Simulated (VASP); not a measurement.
# WSeS: relaxation of cell and atoms with PBEsol

The system is WSeS, a slab with vacuum.

```
W S Se
1.0
     3.53757    0.00000    0.00000
    -1.76878    3.06362    0.00000
     0.00000    0.00000   21.32114
W S Se
1 1 1
Cartesian
  0.0000 0.0000 10.6606
  0.0000 2.0424 12.3211
  0.0000 2.0424 9.0000
```

The cell was built by a generator and needn't be a form met in nature.

```
Program                : VASP 6.6.1
Task                   : relaxation of cell and atoms
Functional             : PBEsol
Potentials or basis    : VASP PAW PBE potentials, release 64 (W_sv, S, Se)
Cutoff                 : 600 eV
k mesh                 : 12 × 12 × 1
Occupations            : gaussian, width 0.03 eV
Spin                   : no spin polarisation
Further INCAR settings : ALGO = Normal; EDIFF = 1e-06; IBRION = 2; EDIFFG = -0.01; NSW = 90; ISIF = 3
```

```json
{
 "Relaxed volume": "63.36 Å³/atom",
 "Relaxed cell": "a = 3.208 Å, b = 3.208 Å, c = 21.321 Å, α = 90.00°, β = 90.00°, γ = 120.00°",
 "Space group after relaxing (to 0.05 Å)": "P3m1 (No. 156)",
 "Energy gained by relaxing": "403.1 meV/atom",
 "Ionic steps": "14",
 "Largest force after relaxing": "0.006 eV/Å",
 "Band gap on the k mesh": "1.82 eV, indirect (least direct gap 1.83 eV)"
}
```

Forces on the atoms (eV/Å):
```
W    0.000  0.000  0.002
S    0.000  0.000  0.004
Se   0.000  0.000 -0.006
```

Step by step:
```csv
step,energy change (eV),largest force (eV/Å),pressure (GPa),volume (Å³)
1,0.0000,2.8550,-6.02,231.07
2,-0.1940,4.3145,11.52,165.33
3,-1.1956,0.7243,0.01,192.45
4,-1.1968,0.6856,0.24,191.62
5,-1.1966,0.6627,0.45,190.87
6,-1.1977,0.8150,0.15,190.53
7,-1.2062,0.2849,0.28,190.69
8,-1.2083,0.0084,-0.18,191.35
9,-1.2084,0.0442,-0.10,191.23
10,-1.2092,0.0448,0.00,190.29
11,-1.2092,0.0515,0.01,190.18
12,-1.2092,0.0542,0.01,190.14
13,-1.2092,0.0388,0.00,190.01
14,-1.2093,0.0065,0.02,190.07
```

Final structure:
```
W S Se
1.0
     3.20837    0.00000    0.00000
    -1.60418    2.77853    0.00000
     0.00000    0.00000   21.32114
W S Se
1 1 1
Direct
  0.00000 0.00000 0.50274
  0.33333 0.66667 0.57467
  0.33333 0.66667 0.42259
```

Levels at points of the mesh, in eV from the valence-band top:
```tsv
k point	band 11	band 12	band 13	band 14	band 15	band 16
(0.00, 0.00, 0.00)	-1.22	-1.22	-0.15	3.03	3.03	3.31
(0.50, 0.00, 0.00)	-2.17	-0.94	-0.93	2.79	3.08	3.91
```

Run time: 8.4 min on 1 thread of AMD EPYC 9R45 (Zen 5), with other jobs on the host, peak memory 0.44 GiB.

Caveat: the volume moved by over 15 % at a fixed basis, so the end points are rough; the PAW data sets were made with another functional, which shifts forces and pressure a little; spin-orbit coupling is left out, which moves the levels of the heavy elements.
